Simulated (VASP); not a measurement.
Method: r2SCAN meta-GGA, VASP's PBE PAW potentials (set 64) (plane waves; VASP).

VASP ran on this input.

INCAR:
```
SYSTEM = ZnSnO3
PREC = Accurate
ENCUT = 520
EDIFF = 1E-6
NELM = 100
ALGO = Normal
LREAL = .FALSE.
LASPH = .TRUE.
ISMEAR = 0
SIGMA = 0.05
METAGGA = R2SCAN
LMIXTAU = .TRUE.
LMAXMIX = 4
LWAVE = .FALSE.
LCHARG = .FALSE.
IBRION = 2
ISIF = 3
NSW = 60
EDIFFG = -0.02
```

### POSCAR
```
ZnSnO3
1
    2.6427879374     1.5258144321     4.6829138549
   -2.6427879374     1.5258144321     4.6829138549
    0.0000000000    -3.0516288643     4.6829138549
Zn Sn O
2 2 6
Direct
  0.2841015696   0.2841015696   0.2841015696
  0.7841015696   0.7841015696   0.7841015696
  0.0018733389   0.0018733389   0.0018733389
  0.5018733389   0.5018733389   0.5018733389
  0.8935524617   0.2124054940   0.6066571359
  0.6066571359   0.8935524617   0.2124054940
  0.2124054940   0.6066571359   0.8935524617
  0.1066571359   0.7124054940   0.3935524617
  0.7124054940   0.3935524617   0.1066571359
  0.3935524617   0.1066571359   0.7124054940
```

**KPOINTS**
```
Automatic mesh
0
G
 5 5 5
```

POTCAR, in this order: Zn Sn_d O (PBE.64 set). Program: vasp_std.

The resulting files:

File OSZICAR:
```
...
DAV:   1     0.115962151054E+04    0.11596E+04   -0.42660E+04  2092   0.267E+03
DAV:   2     0.992035270535E+02   -0.10604E+04   -0.10231E+04  2064   0.740E+02
DAV:   3    -0.130946344223E+03   -0.23015E+03   -0.22446E+03  2100   0.276E+02
DAV:   4    -0.148643973599E+03   -0.17698E+02   -0.17480E+02  2420   0.824E+01
DAV:   5    -0.149154079934E+03   -0.51011E+00   -0.50817E+00  2304   0.147E+01    0.204E+01
DAV:   6    -0.123932819173E+03    0.25221E+02   -0.19957E+01  3324   0.951E+01    0.115E+01
DAV:   7    -0.118974589398E+03    0.49582E+01   -0.12348E+01  2424   0.230E+01    0.661E+00
DAV:   8    -0.128636997854E+03   -0.96624E+01   -0.26875E+00  2780   0.297E+01    0.220E+00
DAV:   9    -0.118105128881E+03    0.10532E+02   -0.22990E+00  2560   0.276E+01    0.174E+00
DAV:  10    -0.120581889918E+03   -0.24768E+01   -0.19465E+00  2092   0.107E+01    0.708E-01
DAV:  11    -0.120589748581E+03   -0.78587E-02   -0.15232E-01  2384   0.317E+00    0.953E-01
DAV:  12    -0.120587213914E+03    0.25347E-02   -0.17769E-02  2736   0.254E+00    0.517E-01
DAV:  13    -0.120572745603E+03    0.14468E-01   -0.10391E-02  3080   0.109E+00    0.508E-01
DAV:  14    -0.120578708190E+03   -0.59626E-02   -0.11693E-02  2404   0.167E+00    0.977E-01
DAV:  15    -0.120636393673E+03   -0.57685E-01   -0.14653E-01  2456   0.997E+00    0.354E+00
DAV:  16    -0.120641879577E+03   -0.54859E-02   -0.63790E-02  2144   0.163E+00    0.373E+00
DAV:  17    -0.120630344249E+03    0.11535E-01   -0.21213E-02  2800   0.235E+00    0.423E+00
DAV:  18    -0.120630564093E+03   -0.21984E-03   -0.52264E-03  2184   0.465E-01    0.420E+00
DAV:  19    -0.120651367707E+03   -0.20804E-01   -0.37674E-03  2244   0.147E+00    0.455E+00
DAV:  20    -0.120641513347E+03    0.98544E-02   -0.73732E-03  2380   0.226E+00    0.387E+00
DAV:  21    -0.120602585147E+03    0.38928E-01   -0.32301E-01  2168   0.163E+01    0.162E+00
DAV:  22    -0.120601365571E+03    0.12196E-02   -0.84914E-02  2776   0.253E+00    0.237E+00
DAV:  23    -0.120620381717E+03   -0.19016E-01   -0.14793E-02  2344   0.175E+00    0.202E+00
DAV:  24    -0.120622091196E+03   -0.17095E-02   -0.37572E-03  2128   0.125E+00    0.178E+00
DAV:  25    -0.120629028803E+03   -0.69376E-02   -0.41340E-02  2304   0.493E+00    0.659E-01
DAV:  26    -0.120628294611E+03    0.73419E-03   -0.15403E-02  2376   0.884E-01    0.542E-01
DAV:  27    -0.120628525177E+03   -0.23057E-03   -0.94357E-04  2392   0.238E-01    0.572E-01
DAV:  28    -0.120628830361E+03   -0.30518E-03   -0.11390E-04  2496   0.702E-02    0.602E-01
DAV:  29    -0.120628141971E+03    0.68839E-03   -0.13256E-04  2760   0.113E-01    0.566E-01
DAV:  30    -0.120626849392E+03    0.12926E-02   -0.37330E-04  3324   0.279E-01    0.520E-01
DAV:  31    -0.120625790924E+03    0.10585E-02   -0.10047E-03  3388   0.423E-01    0.434E-01
DAV:  32    -0.120625165237E+03    0.62569E-03   -0.18680E-03  3240   0.522E-01    0.305E-01
DAV:  33    -0.120625905343E+03   -0.74011E-03   -0.15525E-03  2184   0.219E-01    0.164E-01
DAV:  34    -0.120626123493E+03   -0.21815E-03   -0.44202E-04  2728   0.117E-01    0.146E-01
DAV:  35    -0.120626067561E+03    0.55932E-04   -0.35939E-04  2512   0.527E-01    0.109E-01
DAV:  36    -0.120626259521E+03   -0.19196E-03   -0.51775E-04  2472   0.452E-01    0.109E-01
DAV:  37    -0.120626149129E+03    0.11039E-03   -0.29904E-04  2568   0.146E-01    0.683E-02
DAV:  38    -0.120626192015E+03   -0.42886E-04   -0.30849E-05  2500   0.443E-02    0.592E-02
DAV:  39    -0.120626196229E+03   -0.42137E-05   -0.13009E-04  2648   0.101E-01    0.327E-02
DAV:  40    -0.120626186716E+03    0.95131E-05   -0.19837E-05  2328   0.309E-02    0.196E-02
DAV:  41    -0.120626193922E+03   -0.72065E-05   -0.94496E-06  2468   0.382E-02    0.233E-02
DAV:  42    -0.120626194900E+03   -0.97805E-06   -0.50741E-06  2256   0.366E-02
   1 F= -.12062619E+03 E0= -.12062619E+03  d E =-.120626E+03
       N       E                     dE             d eps       ncg     rms          rms(c)
DAV:   1    -0.120634380775E+03   -0.81869E-02   -0.62777E-01  2528   0.729E+00    0.698E-01
DAV:   2    -0.120629390579E+03    0.49902E-02   -0.48594E-02  2592   0.270E+00    0.239E-01
DAV:   3    -0.120628122518E+03    0.12681E-02   -0.25087E-03  2640   0.748E-01    0.118E-01
DAV:   4    -0.120627628819E+03    0.49370E-03   -0.10359E-03  2644   0.488E-01    0.266E-02
DAV:   5    -0.120627894013E+03   -0.26519E-03   -0.68169E-04  2016   0.220E-01    0.227E-02
DAV:   6    -0.120627929610E+03   -0.35597E-04   -0.42531E-05  2820   0.946E-02    0.117E-02
DAV:   7    -0.120627949703E+03   -0.20093E-04   -0.13414E-05  2124   0.375E-02    0.684E-03
DAV:   8    -0.120627948632E+03    0.10714E-05   -0.40469E-06  1756   0.209E-02    0.441E-03
DAV:   9    -0.120627951693E+03   -0.30610E-05   -0.11398E-06  1308   0.147E-02    0.837E-04
DAV:  10    -0.120627950985E+03    0.70742E-06   -0.51803E-07  1248   0.913E-03
   2 F= -.12062795E+03 E0= -.12062795E+03  d E =-.175609E-02
       N       E                     dE             d eps       ncg     rms          rms(c)
DAV:   1    -0.120627998575E+03   -0.46883E-04   -0.32049E-03  2520   0.523E-01    0.510E-02
DAV:   2    -0.120627984586E+03    0.13989E-04   -0.25206E-04  2592   0.194E-01    0.170E-02
DAV:   3    -0.120627971634E+03    0.12952E-04   -0.13400E-05  2608   0.529E-02    0.828E-03
DAV:   4    -0.120627963392E+03    0.82418E-05   -0.45013E-06  1768   0.361E-02    0.217E-03
DAV:   5    -0.120627963844E+03   -0.45191E-06   -0.39872E-06  1764   0.193E-02
   3 F= -.12062796E+03 E0= -.12062796E+03  d E =-.176894E-02
       N       E                     dE             d eps       ncg     rms          rms(c)
DAV:   1    -0.120628083392E+03   -0.12000E-03   -0.12808E-02  2504   0.104E+00    0.102E-01
DAV:   2    -0.120627998494E+03    0.84898E-04   -0.10128E-03  2592   0.389E-01    0.340E-02
DAV:   3    -0.120627960787E+03    0.37707E-04   -0.54440E-05  2624   0.106E-01    0.165E-02
DAV:   4    -0.120627939834E+03    0.20953E-04   -0.22788E-05  2616   0.725E-02    0.398E-03
DAV:   5    -0.120627945166E+03   -0.53325E-05   -0.14838E-05  2024   0.327E-02    0.335E-03
DAV:   6    -0.120627947045E+03   -0.18782E-05   -0.72074E-07  1184   0.136E-02    0.142E-03
DAV:   7    -0.120627948174E+03   -0.11298E-05   -0.45633E-07  1100   0.573E-03    0.884E-04
DAV:   8    -0.120627948332E+03   -0.15746E-06   -0.14177E-07  1044   0.460E-03
   4 F= -.12062795E+03 E0= -.12062795E+03  d E =-.175343E-02
       N       E                     dE             d eps       ncg     rms          rms(c)
DAV:   1    -0.120628043225E+03   -0.95051E-04   -0.69764E-03  2540   0.777E-01    0.751E-02
DAV:   2    -0.120627962099E+03    0.81126E-04   -0.55458E-04  2592   0.287E-01    0.252E-02
DAV:   3    -0.120627959449E+03    0.26498E-05   -0.28985E-05  2628   0.784E-02    0.123E-02
DAV:   4    -0.120627963448E+03   -0.39990E-05   -0.11127E-05  2608   0.528E-02    0.283E-03
DAV:   5    -0.120627968328E+03   -0.48806E-05   -0.75383E-06  2012   0.233E-02    0.238E-03
DAV:   6    -0.120627967517E+03    0.81127E-06   -0.37649E-07  1148   0.963E-03
   5 F= -.12062797E+03 E0= -.12062797E+03  d E =-.177262E-02
       N       E                     dE             d eps       ncg     rms          rms(c)
DAV:   1    -0.120629012179E+03   -0.10439E-02   -0.18555E-01  2400   0.306E+00    0.251E-01
DAV:   2    -0.120628353920E+03    0.65826E-03   -0.91282E-03  2416   0.942E-01    0.116E-01
DAV:   3    -0.120628207672E+03    0.14625E-03   -0.52213E-04  2652   0.258E-01    0.532E-02
DAV:   4    -0.120628143355E+03    0.64316E-04   -0.18126E-04  2676   0.238E-01    0.187E-02
DAV:   5    -0.120628197159E+03   -0.53804E-04   -0.88593E-05  2132   0.806E-02    0.637E-03
DAV:   6    -0.120628202625E+03   -0.54658E-05   -0.14919E-05  2156   0.307E-02    0.429E-03
DAV:   7    -0.120628205181E+03   -0.25567E-05   -0.11711E-06  1484   0.807E-03    0.173E-03
DAV:   8    -0.120628205383E+03   -0.20205E-06   -0.46395E-07  1196   0.730E-03
   6 F= -.12062821E+03 E0= -.12062821E+03  d E =-.237866E-03
```

### OUTCAR
```
------------------------ aborting loop because EDIFF is reached ----------------------------------------
  FORCE on cell =-STRESS in cart. coord.  units (eV):
  Direction    XX          YY          ZZ          XY          YZ          ZX
  --------------------------------------------------------------------------------------
  Total       -0.0379969     -0.0379969      0.0219703      0.0000000     -0.0000000      0.0000000
  in kB       -0.5387243     -0.5387244      0.3114965      0.0000000     -0.0000000      0.0000000
  external PRESSURE =      -0.2553174 kB  Pullay stress =       0.0000000 kB
  volume of cell :      113.00
      direct lattice vectors                 reciprocal lattice vectors
     2.640717465  1.524619044  4.677975576     0.189342482  0.109316926  0.071255894
    -2.640717465  1.524619044  4.677975576    -0.189342482  0.109316926  0.071255894
     0.000000000 -3.049238088  4.677975576     0.000000000 -0.218633851  0.071255894
 POSITION                                       TOTAL-FORCE (eV/Angst)
 -----------------------------------------------------------------------------------
      0.00000     -0.00000      3.98733         0.000000      0.000000     -0.016766
      0.00000     -0.00000     11.00429         0.000000      0.000000     -0.016766
      0.00000     -0.00000      0.02270         0.000000      0.000000     -0.009748
      0.00000     -0.00000      7.03966         0.000000      0.000000     -0.009748
      1.79324     -0.16510      8.01268        -0.007232      0.005460      0.008838
     -0.75364      1.63554      8.01268        -0.001113     -0.008993      0.008838
     -1.03960     -1.47044      8.01268         0.008345      0.003533      0.008838
     -1.60112      0.05418      5.67369        -0.008345      0.003533      0.008838
      0.84748      1.35952      5.67369         0.007232      0.005460      0.008838
      0.75364     -1.41370      5.67369         0.001113     -0.008993      0.008838
 -----------------------------------------------------------------------------------
    total drift:                                0.000000     -0.000005      0.005163
  FREE ENERGIE OF THE ION-ELECTRON SYSTEM (eV)
  ---------------------------------------------------
  free  energy   TOTEN  =      -120.6282053834 eV

  energy  without entropy=     -120.6282053834  energy(sigma->0) =     -120.62820538

 reached required accuracy - stopping structural energy minimisation
```
(Selected blocks of OUTCAR.)

### CONTCAR
```
ZnSnO3
   1.00000000000000
     2.6407174648109324    1.5246190439459280    4.6779755759803310
    -2.6407174648109324    1.5246190439459280    4.6779755759803310
     0.0000000000000000   -3.0492380879916725    4.6779755759802963
  Zn              Sn              O
     2     2     6
Direct
     0.2841205628359934    0.2841205628359934    0.2841205628359934
     0.7841205628359933    0.7841205628359933    0.7841205628359933
     0.0016173728594102    0.0016173728594102    0.0016173728594102
     0.5016173728594102    0.5016173728594102    0.5016173728594102
     0.8924381310436176    0.2133668079929004    0.6070471253680731
     0.6070471253680454    0.8924381310436068    0.2133668079929389
     0.2133668079929282    0.6070471253680839    0.8924381310435791
     0.1070471253680839    0.7133668079929282    0.3924381310435791
     0.7133668079929004    0.3924381310436176    0.1070471253680731
     0.3924381310436069    0.1070471253680454    0.7133668079929389
```

### OUTCAR
```
 val. band max:        4.1305531187   @ k =   0.0000   0.0000   0.0000

 cond. band min:       6.0857019857   @ k =   0.0000   0.0000   0.0000


 Fermi energy:         4.4156648565

 k-point     1 :       0.0000    0.0000    0.0000
  band No.  band energies     occupation
      1     -17.2259      2.00000
      2     -17.2259      2.00000
      3     -16.4302      2.00000
      4     -16.4302      2.00000
      5     -16.2941      2.00000
      6     -16.2411      2.00000
      7     -16.2411      2.00000
      8     -16.1931      2.00000
      9     -16.1615      2.00000
     10     -16.1615      2.00000
     11     -15.4267      2.00000
     12     -13.7281      2.00000
     13     -13.7252      2.00000
     14     -13.7252      2.00000
     15     -12.1714      2.00000
     16     -12.1714      2.00000
     17      -4.1298      2.00000
     18      -1.5707      2.00000
     19      -1.5707      2.00000
     20      -0.8003      2.00000
     21      -0.7755      2.00000
     22      -0.7755      2.00000
     23      -0.6842      2.00000
     24      -0.1283      2.00000
     25      -0.1283      2.00000
     26      -0.1272      2.00000
     27      -0.0519      2.00000
     28      -0.0519      2.00000
     29       0.2333      2.00000
     30       0.2415      2.00000
     31       0.2415      2.00000
     32       0.8471      2.00000
     33       0.9329      2.00000
     34       1.2033      2.00000
     35       1.2033      2.00000
     36       2.9577      2.00000
     37       2.9577      2.00000
     38       3.3067      2.00000
     39       3.3067      2.00000
     40       3.5380      2.00000
     41       3.5380      2.00000
     42       3.5381      2.00000
     43       4.1306      2.00000
     44       4.1306      2.00000
     45       6.0857      0.00000
     46      10.6059      0.00000
     47      11.1131      0.00000
     48      12.5393      0.00000
     49      13.4753      0.00000
     50      13.4753      0.00000
     51      13.9491      0.00000
...
```

Unless said otherwise, spin-orbit coupling is left out, though it shifts the bands of the heavy elements here.

The structure comes from a computed database's ZnSnO3 entry (R3c); how it stands against other phases isn't given here. This run relaxes it. Symmetry was kept, so distortions that lower it aren't found. The start is the result of an earlier pass.
